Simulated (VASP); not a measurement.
The input files of a VASP run:

**INCAR**
```
SYSTEM = TiS2
PREC = Accurate; ENCUT = 400; LREAL = .FALSE.
LASPH = .TRUE.
EDIFF = 1E-6; NELM = 100; ALGO = Normal
LMAXMIX = 4; LMIXTAU = .TRUE.
ISMEAR = 0; SIGMA = 0.05
METAGGA = R2SCAN
IBRION = 2; NSW = 60; ISIF = 3
EDIFFG = -0.02
LWAVE = .FALSE.; LCHARG = .FALSE.
```

KPOINTS:
```
Automatic mesh
0
Gamma
7 7 4
0 0 0
```

File POSCAR:
```
TiS2
1
    1.7104864408    -2.9626497965     0.0000000000
    1.7104864408     2.9626497965    -0.0000000000
   -0.0000000000     0.0000000000     5.7325839254
Ti S
1 2
Direct
  0.0000000000   0.0000000000   0.0000000000
  0.3333330000   0.6666670000   0.2442724042
  0.6666670000   0.3333330000   0.7557275958
```

POTCAR, in this order: Ti_sv S (PBE.64 set). Program: vasp_std.

Q: Translate this r2SCAN calculation to the unnamed code.

A: One equivalent input (not run):
Unnamed-code input:
```yaml
crystal:
  lattice:
    - [1.7104864, -2.9626498, 0.0000000]
    - [1.7104864, 2.9626498, 0.0000000]
    - [0.0000000, 0.0000000, 5.7325839]
  atoms:
    - { symbol: Ti, position: [0.0000000, 0.0000000, 0.0000000] }
    - { symbol: S, position: [0.3333330, 0.6666670, 0.2442724] }
    - { symbol: S, position: [0.6666670, 0.3333330, 0.7557276] }
kpoints:
  mp_grid: { grid: [7, 7, 4] }
hamiltonian:
  xc: r2scan
  pseudopotentials: { kind: paw }
scf:
  occupations: { method: gaussian, width: 0.05 }
  max_iter: 100
relax:
  max_steps: 60
  f_tol: 0.02
  cell: {}
output: { forces: true, stress: true, eigenvalues: true }
```
The two are equivalent in intent, not identical: each code has its own PAW files, so the cut-off isn't converted (ENCUT is set for VASP's; basis.ecutwfc is left out, and the unnamed code then takes the one that its files recommend); the unnamed code stops its SCF on the density residual and VASP on the energy change (EDIFF).

The compound is TiS2 in the 1T layered structure. This run relaxes it. Symmetry was kept, so distortions that lower it aren't found. The start is the result of an earlier pass.
